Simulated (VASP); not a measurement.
```xyz
4
Lattice="1.6756 0.9674 5.8760 -1.6756 0.9674 5.8760 0.0000 -1.9348 5.8760" Properties=species:S:1:pos:R:3 pbc="T T T"
Sr     0.0000     0.0000     0.0000
Zr     0.0000     0.0000     8.8140
N      0.0000     0.0000    13.5120
N      0.0000     0.0000     4.1160
```

Method: PBEsol GGA, VASP's PBE PAW potentials (set 64) (plane waves; VASP). Numerical set-up: 520 eV cut-off, 9×9×9 Γ-centred mesh, tetrahedra with Blöchl corrections, potentials Sr_sv Zr_sv N.

Q: Predict the energy per atom (σ→0).

A: 
The energy per atom (σ→0) is -8.486 eV/atom.

Total energies compare only between runs with the same potentials, cut-off and functional.

The structure comes from a computed database's SrZrN2 entry (R-3m); how it stands against other phases isn't given here. It was relaxed first.
